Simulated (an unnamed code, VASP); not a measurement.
## Cross-check of HfTeS between VASP and the unnamed code

One calculation is typed for both programs; each brings its own data sets. How far apart do they land? The cell is taken from a series of runs on this material, whose earlier steps may have relaxed, scaled, displaced or heated it; both programs get it as it stands.

Program: the unnamed code. Level of theory: plane waves, with VASP 6.6.1 beside it; PBEsol. Results are calculated unless marked as measured.

## Step 1: The structure

The cell holds 3 atoms: 1 Hf, 1 S and 1 Te. Cell: a = 3.622 Å, b = 3.707 Å, c = 30.000 Å, α = 90.0°, β = 90.0°, γ = 119.3°. Vacuum lies along c.

Structure file:

```
Hf S Te
1.0
     3.62237    0.00000    0.00000
    -1.81118    3.23408    0.00000
     0.00000    0.00000   30.00000
Hf S Te
1 1 1
Direct
  0.00069 0.00138 0.33888
  0.33018 0.66036 0.38324
  0.66913 0.33827 0.27455
```

## Step 2: VASP: zone-centre phonons, PBEsol

Second derivatives magnify differences that forces hide, and they need a tight electronic threshold.

Lines of VASP's logs that name or quote its potential files are left out.

File INCAR:

```
SYSTEM = HfTeS
PREC = Accurate
ENCUT = 500
EDIFF = 1E-08
NELM = 120
ISMEAR = 1
SIGMA = 0.2
LREAL = .FALSE.
ALGO = Normal
GGA = PS
NBANDS = 17
LASPH = .TRUE.
LORBIT = 11
LWAVE = .FALSE.
LCHARG = .FALSE.
ISIF = 2
IBRION = 8
GGA_COMPAT = .FALSE.
NELMDL = -8
KPAR = 2
```

File POSCAR:

```
HfTeS
1.0
    3.6223656771      0.0000000000      0.0000000000
   -1.8111828386      3.2340831941      0.0000000000
    0.0000000000      0.0000000000     30.0000000000
Hf S Te
1 1 1
Direct
    0.0006882009      0.0013764018      0.3388822160
    0.3301779074      0.6603558148      0.3832387693
    0.6691338916      0.3382677833      0.2745456813
```

File KPOINTS:

```
Automatic mesh
0
Gamma
15 15 1
0 0 0
```

The projector-augmented-wave data sets are Hf_pv, S and Te (PBE family, release 64).

On the command line:

```sh
mpirun -np 2 vasp_std
```

Numbers of over 12 decimals in the logs are rounded to 6 here.

Output:

```text
[banner, memory and clock lines left out]
running    2 mpi-ranks, on    1 nodes
 distrk:  each k-point on    1 cores,    2 groups
 distr:  one band on    1 cores,    1 groups

 POSCAR found type information on POSCAR HfS Te
 POSCAR found :  3 types and       3 ions
|                                                                             |
|               ----> ADVICE to this user running VASP <----                  |
|                                                                             |
|     You enforced a specific xc type in the INCAR file but a different       |
|     [... a line on the potential file left out ...]
|     I HOPE YOU KNOW WHAT YOU ARE DOING!                                     |
|                                                                             |

 LDA part: xc-table for (Slater+PW92), standard interpolation
 POSCAR, INCAR and KPOINTS ok, starting setup
 FFT: planning ... GRIDC
 FFT: planning ... GRID_SOFT
 FFT: planning ... GRID
 WAVECAR not read
 entering main loop
       N       E                     dE             d eps       ncg     rms          rms(c)
DAV:   1     0.103951040332E+03    0.10395E+03   -0.88329E+03  2704   0.878E+02
DAV:   2    -0.104344484955E+02   -0.11439E+03   -0.11129E+03  2835   0.161E+02
DAV:   3    -0.228331502079E+02   -0.12399E+02   -0.12299E+02  3169   0.526E+01
DAV:   4    -0.230938913267E+02   -0.26074E+00   -0.26013E+00  3469   0.901E+00
DAV:   5    -0.230971501919E+02   -0.32589E-02   -0.32579E-02  3287   0.900E-01
DAV:   6    -0.230972190617E+02   -0.68870E-04   -0.68864E-04  3551   0.111E-01
DAV:   7    -0.230972199296E+02   -0.86792E-06   -0.86779E-06  3272   0.115E-02
DAV:   8    -0.230972199491E+02   -0.19513E-07   -0.19581E-07  3575   0.149E-03    0.495E+01
DAV:   9    -0.220540024206E+02    0.10432E+01   -0.32196E+00  2525   0.827E+00    0.343E+01
DAV:  10    -0.220283677499E+02    0.25635E-01   -0.22483E+00  2893   0.738E+00    0.830E+00
DAV:  11    -0.219226672738E+02    0.10570E+00   -0.78735E-01  2759   0.418E+00    0.189E+00
DAV:  12    -0.219181784342E+02    0.44888E-02   -0.64123E-02  2677   0.126E+00    0.107E+00
DAV:  13    -0.219173110012E+02    0.86743E-03   -0.65587E-03  2971   0.442E-01    0.218E-01
DAV:  14    -0.219171948934E+02    0.11611E-03   -0.45630E-04  3139   0.114E-01    0.135E-01
[...]
DAV:  26    -0.219179716200E+02   -0.23117E-05   -0.34695E-08  2774   0.542E-04    0.586E-04
DAV:  27    -0.219179727541E+02   -0.11341E-05   -0.87138E-09  2443   0.283E-04    0.856E-05
DAV:  28    -0.219179733452E+02   -0.59113E-06   -0.68016E-09  2308   0.245E-04    0.263E-04
DAV:  29    -0.219179734714E+02   -0.12620E-06   -0.25606E-10  2590   0.949E-05    0.160E-04
DAV:  30    -0.219179735597E+02   -0.88309E-07   -0.13075E-10  2138   0.693E-05    0.390E-05
DAV:  31    -0.219179735795E+02   -0.19811E-07    0.26920E-10  2229   0.297E-05    0.307E-05
DAV:  32    -0.219179735898E+02   -0.10277E-07    0.29177E-10  1866   0.202E-05    0.274E-05
DAV:  33    -0.219179735940E+02   -0.41935E-08    0.31167E-10  1915   0.148E-05
   1 F= -.21917974E+02 E0= -.21918404E+02  d E =0.129025E-02
 Linear response reoptimize wavefunctions to high precision
DAV:   1    -0.219179735947E+02   -0.70668E-09    0.32971E-10  2230   0.635E-06
DAV:   2    -0.219179735947E+02   -0.10914E-10    0.32608E-10  1402   0.239E-06
 Linear response DOF=           9
 Linear response progress:
  Degree of freedom:   1/  9
       N       E                     dE             d eps       ncg     rms          rms(c)
RMM:   1    -0.215344748899E+00   -0.21534E+00    0.43150E+00  4083   0.129E+01
RMM:   2    -0.220627625552E+00   -0.52829E-02   -0.40943E-02  5830   0.130E+00    0.578E-01
RMM:   3    -0.220266221518E+00    0.36140E-03   -0.20358E-03  8255   0.215E-01    0.235E-01
RMM:   4    -0.219908588557E+00    0.35763E-03   -0.19387E-04  8191   0.753E-02    0.156E-01
[...]
RMM:  17    -0.272893994661E+00   -0.12046E-06    0.19164E-09  4513   0.206E-04    0.398E-05
RMM:  18    -0.272894107878E+00   -0.11322E-06    0.31237E-08  4550   0.139E-04    0.291E-04
RMM:  19    -0.272894086981E+00    0.20897E-07    0.47845E-08  4559   0.109E-04    0.183E-04
RMM:  20    -0.272894043207E+00    0.43775E-07    0.27553E-08  4604   0.613E-05    0.115E-05
RMM:  21    -0.272894035134E+00    0.80722E-08    0.10971E-08  4530   0.464E-05    0.164E-05
 first order change of Fermi-energy   0.22438E+01
 force on displaced ion       1 direction 3 :  -0.000   0.580 -16.890
 Linear response progress:
  Degree of freedom:   4/  9
       N       E                     dE             d eps       ncg     rms          rms(c)
RMM:   1    -0.103010622612E+00   -0.10301E+00    0.42214E-02  9599   0.187E+00
RMM:   2    -0.102908939483E+00    0.10168E-03   -0.37853E-03  6468   0.345E-01    0.513E-01
RMM:   3    -0.103234868737E+00   -0.32593E-03   -0.44657E-04  6737   0.107E-01    0.304E-01
RMM:   4    -0.103839107799E+00   -0.60424E-03   -0.34527E-04  6594   0.867E-02    0.241E-02
RMM:   5    -0.103668449425E+00    0.17066E-03   -0.27524E-05  6791   0.257E-02    0.133E-02
RMM:   6    -0.103641236513E+00    0.27213E-04   -0.32481E-06  7279   0.853E-03    0.525E-03
RMM:   7    -0.103672777620E+00   -0.31541E-04   -0.10750E-06  6533   0.463E-03    0.209E-03
[...]
RMM:  13    -0.104663687928E+00    0.51247E-07   -0.13329E-08  3947   0.323E-05    0.176E-05
RMM:  14    -0.104663701547E+00   -0.13618E-07   -0.36876E-08  3998   0.196E-05    0.920E-06
RMM:  15    -0.104663684965E+00    0.16581E-07   -0.22882E-09  4037   0.330E-05    0.111E-05
RMM:  16    -0.104663693940E+00   -0.89751E-08   -0.14217E-08  3981   0.197E-05    0.778E-06
 first order change of Fermi-energy   0.41159E-01
 force on displaced ion       2 direction 2 :   0.000  -5.828   0.265
 Linear response progress:
  Degree of freedom:   6/  9
       N       E                     dE             d eps       ncg     rms          rms(c)
RMM:   1    -0.142422272386E+00   -0.14242E+00    0.41773E-02  5439   0.181E+00
RMM:   2    -0.141441372392E+00    0.98090E-03   -0.32187E-03  3722   0.316E-01    0.525E-01
RMM:   3    -0.141383145923E+00    0.58226E-04   -0.67377E-04  3926   0.112E-01    0.291E-01
RMM:   4    -0.141504817310E+00   -0.12167E-03   -0.16972E-04  4059   0.524E-02    0.416E-02
RMM:   5    -0.141459605535E+00    0.45212E-04   -0.10405E-05  3989   0.151E-02    0.200E-02
RMM:   6    -0.141420099579E+00    0.39506E-04   -0.27231E-06  3855   0.718E-03    0.641E-03
RMM:   7    -0.141422217246E+00   -0.21177E-05   -0.47902E-07  3916   0.298E-03    0.167E-03
RMM:   8    -0.141429935845E+00   -0.77186E-05   -0.18408E-07  3900   0.151E-03    0.158E-03
RMM:   9    -0.141428036525E+00    0.18993E-05   -0.32647E-08  3936   0.804E-04    0.578E-04
RMM:  10    -0.141426062364E+00    0.19742E-05    0.26754E-08  3827   0.306E-04    0.157E-04
RMM:  11    -0.141424204662E+00    0.18577E-05   -0.49006E-08  4110   0.523E-04    0.939E-05
RMM:  12    -0.141424185992E+00    0.18670E-07   -0.15608E-08  4104   0.176E-04    0.152E-04
RMM:  13    -0.141423472769E+00    0.71322E-06   -0.17526E-08  4236   0.278E-04    0.284E-05
RMM:  14    -0.141423400414E+00    0.72355E-07    0.57657E-09  4154   0.845E-05    0.602E-05
RMM:  15    -0.141423494576E+00   -0.94162E-07   -0.10583E-08  4333   0.120E-04    0.169E-05
RMM:  16    -0.141423489389E+00    0.51871E-08    0.12436E-08  4012   0.441E-05    0.964E-06
 first order change of Fermi-energy  -0.13672E+01
 force on displaced ion       2 direction 3 :  -0.000   0.279  -9.340
 Linear response progress:
  Degree of freedom:   7/  9
       N       E                     dE             d eps       ncg     rms          rms(c)
RMM:   1    -0.396016361028E-01   -0.39602E-01    0.23903E-02  9334   0.881E-01
RMM:   2    -0.404183633167E-01   -0.81673E-03   -0.15790E-03  7174   0.191E-01    0.227E-01
RMM:   3    -0.405060786982E-01   -0.87715E-04   -0.16510E-04  6891   0.640E-02    0.142E-01
RMM:   4    -0.406892484727E-01   -0.18317E-03   -0.64214E-05  6655   0.419E-02    0.101E-02
RMM:   5    -0.406640340273E-01    0.25214E-04   -0.40472E-06  7123   0.106E-02    0.596E-03
RMM:   6    -0.406515994117E-01    0.12435E-04   -0.72180E-07  7031   0.443E-03    0.169E-03
RMM:   7    -0.406530753704E-01   -0.14760E-05   -0.67295E-08  7197   0.136E-03    0.122E-03
RMM:   8    -0.406516656827E-01    0.14097E-05   -0.10167E-08  7126   0.504E-04    0.494E-04
RMM:   9    -0.406516716822E-01   -0.59995E-08   -0.96225E-09  7479   0.176E-04    0.248E-04
 first order change of Fermi-energy  -0.82616E-03
 force on displaced ion       3 direction 1 :  -2.659   0.005   0.003
 Linear response progress:
  Degree of freedom:   8/  9
       N       E                     dE             d eps       ncg     rms          rms(c)
RMM:   1    -0.404340682047E-01   -0.40434E-01    0.26364E-02  5294   0.885E-01
RMM:   2    -0.412605177020E-01   -0.82645E-03   -0.16196E-03  4034   0.192E-01    0.231E-01
RMM:   3    -0.413505968011E-01   -0.90079E-04   -0.16218E-04  3888   0.647E-02    0.144E-01
RMM:   4    -0.415407100188E-01   -0.19011E-03   -0.66463E-05  3732   0.429E-02    0.104E-02
RMM:   5    -0.415151316856E-01    0.25578E-04   -0.40991E-06  3982   0.109E-02    0.610E-03
RMM:   6    -0.415038529376E-01    0.11279E-04   -0.73954E-07  3983   0.436E-03    0.237E-03
RMM:   7    -0.415030765831E-01    0.77635E-06   -0.54080E-08  4097   0.115E-03    0.141E-03
RMM:   8    -0.415032272870E-01   -0.15070E-06   -0.29331E-08  4023   0.622E-04    0.666E-04
RMM:   9    -0.415025987541E-01    0.62853E-06    0.30226E-08  4118   0.235E-04    0.163E-04
RMM:  10    -0.415028194754E-01   -0.22072E-06   -0.23011E-08  4079   0.921E-05    0.130E-04
RMM:  11    -0.415027522490E-01    0.67226E-07    0.18719E-08  4010   0.438E-05    0.127E-05
RMM:  12    -0.415027523236E-01   -0.74546E-10    0.15210E-08  4029   0.180E-05    0.107E-05
 first order change of Fermi-energy  -0.35491E-01
 force on displaced ion       3 direction 2 :   0.000  -2.700   0.216
 Linear response progress:
  Degree of freedom:   9/  9
       N       E                     dE             d eps       ncg     rms          rms(c)
RMM:   1    -0.821888333647E-01   -0.82189E-01    0.56345E-02  5249   0.974E-01
RMM:   2    -0.826010714294E-01   -0.41224E-03   -0.23513E-03  4121   0.237E-01    0.551E-01
RMM:   3    -0.825359854847E-01    0.65086E-04   -0.26711E-04  3779   0.826E-02    0.321E-01
RMM:   4    -0.826462871509E-01   -0.11030E-03   -0.11000E-04  3698   0.460E-02    0.524E-02
RMM:   5    -0.826100606202E-01    0.36227E-04   -0.21916E-05  3658   0.212E-02    0.140E-02
RMM:   6    -0.826054705334E-01    0.45901E-05   -0.14657E-06  3855   0.642E-03    0.878E-03
RMM:   7    -0.825973578266E-01    0.81127E-05   -0.67183E-07  4068   0.356E-03    0.251E-03
RMM:   8    -0.826016974824E-01   -0.43397E-05   -0.52616E-08  3888   0.132E-03    0.181E-03
RMM:   9    -0.826031816265E-01   -0.14841E-05   -0.88709E-09  4107   0.496E-04    0.108E-03
RMM:  10    -0.826038679162E-01   -0.68629E-06   -0.77657E-09  3886   0.304E-04    0.375E-04
RMM:  11    -0.826053074070E-01   -0.14395E-05   -0.17488E-09  3878   0.239E-04    0.124E-04
RMM:  12    -0.826059300360E-01   -0.62263E-06    0.21586E-09  4107   0.191E-04    0.155E-04
RMM:  13    -0.826068279072E-01   -0.89787E-06   -0.13572E-08  4318   0.253E-04    0.467E-05
RMM:  14    -0.826068975242E-01   -0.69617E-07   -0.39100E-09  4271   0.825E-05    0.345E-05
RMM:  15    -0.826069958139E-01   -0.98290E-07   -0.24317E-09  4286   0.553E-05    0.123E-05
RMM:  16    -0.826069479208E-01    0.47893E-07    0.11980E-09  4357   0.641E-05    0.289E-05
RMM:  17    -0.826069450753E-01    0.28455E-08   -0.17809E-08  3981   0.225E-05    0.646E-06
 first order change of Fermi-energy  -0.87672E+00
 force on displaced ion       3 direction 3 :  -0.000   0.209  -9.542
 Linear response finished
```

OUTCAR, selected parts (step 2):

```text
ion  position               nearest neighbor table
   1  0.001  0.001  0.339-   2 2.50   2 2.50   2 2.51   3 2.86   3 2.86   3 2.89
   2  0.330  0.660  0.383-   1 2.50   1 2.50   1 2.51
   3  0.669  0.338  0.275-   1 2.86   1 2.86   1 2.89

  LATTYP: Found a base centered orthorhombic cell.
 ALAT       =     3.6223656771
 B/A-ratio  =     1.7856193893
 C/A-ratio  =     8.2818805925

 Subroutine GETGRP returns: Found  2 space group operations
 (whereof  2 operations were pure point group operations)

The static configuration has the point symmetry C_1h.

 Found     64 irreducible k-points:

   k-points           NKPTS =     64   k-points in BZ     NKDIM =     64   number of bands    NBANDS=     17

   dimension x,y,z NGX =    28 NGY =   28 NGZ =  224
   dimension x,y,z NGXF=    56 NGYF=   56 NGZF=  448

   ENCUT  =  500.0 eV  36.75 Ry    6.06 a.u.   6.60  6.76 54.70*2*pi/ulx,y,z

   NELECT =      22.0000    total number of electrons

 k-points in reciprocal lattice and weights: Automatic mesh
   0.00000000  0.00000000  0.00000000       0.004
   0.06666667  0.00000000  0.00000000       0.018
   0.13333333  0.00000000  0.00000000       0.018
   0.20000000  0.00000000  0.00000000       0.018
   0.26666667  0.00000000  0.00000000       0.018
   0.33333333  0.00000000  0.00000000       0.018
   0.40000000  0.00000000  0.00000000       0.018
   0.46666667  0.00000000  0.00000000       0.018
   0.00000000  0.06666667  0.00000000       0.009
[...]
0.00000000  0.46666667  0.00000000       0.009
   0.06666667  0.46666667  0.00000000       0.009

 average (electrostatic) potential at core
       1 -45.4548       2 -94.4333       3 -96.4010

  Total        1.2114135      0.1463736     -0.0782103     -0.0000000      0.0024552     -0.0000000
  in kB        5.5225323      0.6672809     -0.3565413     -0.0000000      0.0111929     -0.0000000
  external PRESSURE =       1.9444239 kB  Pullay stress =       0.0000000 kB

  energy-cutoff  :      500.00
  volume of cell :      351.45
      direct lattice vectors                 reciprocal lattice vectors
     3.622365677  0.000000000  0.000000000     0.276062686  0.154603320  0.000000000
    -1.811182839  3.234083194  0.000000000     0.000000000  0.309206641  0.000000000
     0.000000000  0.000000000 30.000000000     0.000000000  0.000000000  0.033333333

 POSITION                                       TOTAL-FORCE (eV/Angst)
 -----------------------------------------------------------------------------------
     -0.00000      0.00445     10.16647         0.000000     -0.000316      0.026127
     -0.00000      2.13565     11.49716        -0.000000      0.000920     -0.034890
      1.81118      1.09399      8.23637         0.000000     -0.000605      0.008763
 -----------------------------------------------------------------------------------
    total drift:                               -0.000000     -0.000005     -0.000055

 Eigenvectors and eigenvalues of the dynamical matrix
 ----------------------------------------------------

   1 f  =    9.140413 THz    57.430906 2PiTHz  304.891344 cm-1    37.801692 meV
             X         Y         Z           dx          dy          dz
     -0.000000  0.004451 10.166466    -0.000000    0.029007   -0.414165
     -0.000000  2.135646 11.497163     0.000000   -0.069609    0.906378
      1.811183  1.093986  8.236370    -0.000000    0.000833    0.035468

   2 f  =    7.024501 THz    44.136244 2PiTHz  234.312146 cm-1    29.050990 meV
             X         Y         Z           dx          dy          dz
     -0.000000  0.004451 10.166466     0.000000   -0.300421   -0.024777
     -0.000000  2.135646 11.497163    -0.000000    0.943580    0.071112
      1.811183  1.093986  8.236370     0.000000   -0.117014   -0.006300

   3 f  =    6.986902 THz    43.900003 2PiTHz  233.057980 cm-1    28.895494 meV
             X         Y         Z           dx          dy          dz
     -0.000000  0.004451 10.166466     0.301867    0.000000    0.000000
     -0.000000  2.135646 11.497163    -0.946170   -0.000000   -0.000000
      1.811183  1.093986  8.236370     0.116786    0.000000    0.000000

   4 f  =    5.409090 THz    33.986317 2PiTHz  180.427830 cm-1    22.370190 meV
             X         Y         Z           dx          dy          dz
     -0.000000  0.004451 10.166466     0.000000   -0.015651    0.547247
     -0.000000  2.135646 11.497163    -0.000000   -0.013830    0.280310
      1.811183  1.093986  8.236370    -0.000000    0.025555   -0.787945

   5 f  =    2.713808 THz    17.051356 2PiTHz   90.522880 cm-1    11.223402 meV
             X         Y         Z           dx          dy          dz
     -0.000000  0.004451 10.166466     0.000000   -0.617188   -0.021078
     -0.000000  2.135646 11.497163     0.000000   -0.100252    0.000729
      1.811183  1.093986  8.236370    -0.000000    0.779719    0.024928

   6 f  =    2.694506 THz    16.930082 2PiTHz   89.879054 cm-1    11.143577 meV
             X         Y         Z           dx          dy          dz
     -0.000000  0.004451 10.166466    -0.616613   -0.000000   -0.000000
     -0.000000  2.135646 11.497163    -0.100345   -0.000000    0.000000
      1.811183  1.093986  8.236370     0.780845    0.000000    0.000000

   7 f/i=    0.000886 THz     0.005568 2PiTHz    0.029560 cm-1     0.003665 meV
             X         Y         Z           dx          dy          dz
     -0.000000  0.004451 10.166466     0.000000    0.014603    0.726445
     -0.000000  2.135646 11.497163     0.000000    0.006115    0.307907
      1.811183  1.093986  8.236370     0.000000    0.012063    0.614065

   8 f/i=    0.003005 THz     0.018882 2PiTHz    0.100244 cm-1     0.012429 meV
             X         Y         Z           dx          dy          dz
     -0.000000  0.004451 10.166466     0.727093    0.000000   -0.000000
     -0.000000  2.135646 11.497163     0.307724    0.000000   -0.000000
      1.811183  1.093986  8.236370     0.613712    0.000000   -0.000000

   9 f/i=    0.003399 THz     0.021358 2PiTHz    0.113385 cm-1     0.014058 meV
             X         Y         Z           dx          dy          dz
     -0.000000  0.004451 10.166466    -0.000000    0.726310   -0.014431
     -0.000000  2.135646 11.497163    -0.000000    0.307460   -0.006315
      1.811183  1.093986  8.236370    -0.000000    0.614448   -0.012165

 ELASTIC MODULI CONTR FROM IONIC RELAXATION (kBar)
 Direction    XX          YY          ZZ          XY          YZ          ZX
 --------------------------------------------------------------------------------
 XX        -114.7183    -64.5234   -151.1008      0.0000     56.7257     -0.0000
 YY         -64.5234   -101.1796   -141.4953      0.0000    -45.2501      0.0000
 ZZ        -151.1008   -141.4953   -261.0224      0.0000      4.8231     -0.0000
 XY           0.0000      0.0000      0.0000    -28.4123      0.0000     53.8031
 YZ          56.7257    -45.2501      4.8231      0.0000   -133.5004      0.0000
 ZX          -0.0000      0.0000     -0.0000     53.8031      0.0000   -110.9306
 --------------------------------------------------------------------------------
```

Energies printed during the response cycles are not total energies of the cell. Harder data sets than Hf_pv exist (the GW ones), and pressures, volumes and forces can shift noticeably with them.

[end of part 1 of 2]

[Lines on the potential files, build, host, timing and source positions are cut from VASP's logs without a mark.]

[Logs are printed without paths, hosts, clocks, repeated set-up lines and the standing remarks that a program may print on its own settings, such as how far it seeks lower states.]

[Hosts, paths, dates, database ids (printed as entryN), source tags and the programs' standing remarks are cut or masked in the printed files.]

[VASP runs that did not converge can be left out without a line of their own.]
